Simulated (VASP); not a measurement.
All values below come from PBE GGA, VASP's PBE PAW potentials (set 64) (plane waves; VASP 6.6.1).

VASP ran on this input.

INCAR:
```
# general
SYSTEM  = CeHg
PREC    = Accurate
ENCUT   = 400
LREAL   = .False.
LASPH   = .True.

# electronic loop
EDIFF   = 1E-6
NELM    = 100
ALGO    = Normal
IMIX    = 4
AMIX    = 0.2
BMIX    = 1.0
LMAXMIX = 6

# smearing
ISMEAR  = 1
SIGMA   = 0.1

# functional
GGA     = PE

# spin
ISPIN   = 2

# ions
ISIF    = 2

# output
LWAVE   = .False.
LCHARG  = .False.
LORBIT  = 10
```

**KPOINTS**
```
Automatic mesh
0
Gamma
9 9 9
0 0 0
```

POSCAR:
```
CeHg
3.841520
  1.0000000000   0.0000000000   0.0000000000
  0.0000000000   1.0000000000   0.0000000000
  0.0000000000   0.0000000000   1.0000000000
Ce Hg
1 1
Cart
  0.0000000000   0.0000000000   0.0000000000
  0.5000000000   0.5000000000   0.5000000000
```

POTCAR, in this order: Ce Hg (PBE.64 set). Program: vasp_std. The INCAR's line for the spin-polarised start is left out here.

The run has a spin-polarised start.

Task: Estimate the energy per atom (σ→0), cell moment.

Result: 
```
Item                           Result
---------------------  --------------
energy per atom (σ→0)  -3.343 eV/atom
cell moment                   1.36 μB
```

**OSZICAR**
```
...
DAV:  14    -0.668817790089E+01   -0.22784E-04   -0.10318E-04  4234   0.534E-02    0.748E-02
DAV:  15    -0.668803087950E+01    0.14702E-03   -0.19102E-03  4200   0.248E-01    0.470E-02
DAV:  16    -0.668816589728E+01   -0.13502E-03   -0.32525E-04  4135   0.110E-01    0.327E-02
DAV:  17    -0.668817854547E+01   -0.12648E-04   -0.91402E-05  4184   0.587E-02    0.182E-02
DAV:  18    -0.668817839677E+01    0.14870E-06   -0.98755E-05  4130   0.596E-02    0.971E-03
DAV:  19    -0.668818663053E+01   -0.82338E-05   -0.70250E-07  2973   0.186E-02    0.678E-03
DAV:  20    -0.668818713377E+01   -0.50323E-06   -0.11738E-07  2727   0.849E-03
   1 F= -.66881871E+01 E0= -.66856538E+01  d E =-.760002E-02  mag=     1.3607
```

The structure comes from a computed database's CeHg entry (Pm-3m); how it stands against other phases isn't given here. The cell was not relaxed at this level. The run is one of a series of settings (AMIX = 0.2, BMIX = 1.0, IMIX = 4 against the base run), some of them coarse on purpose.
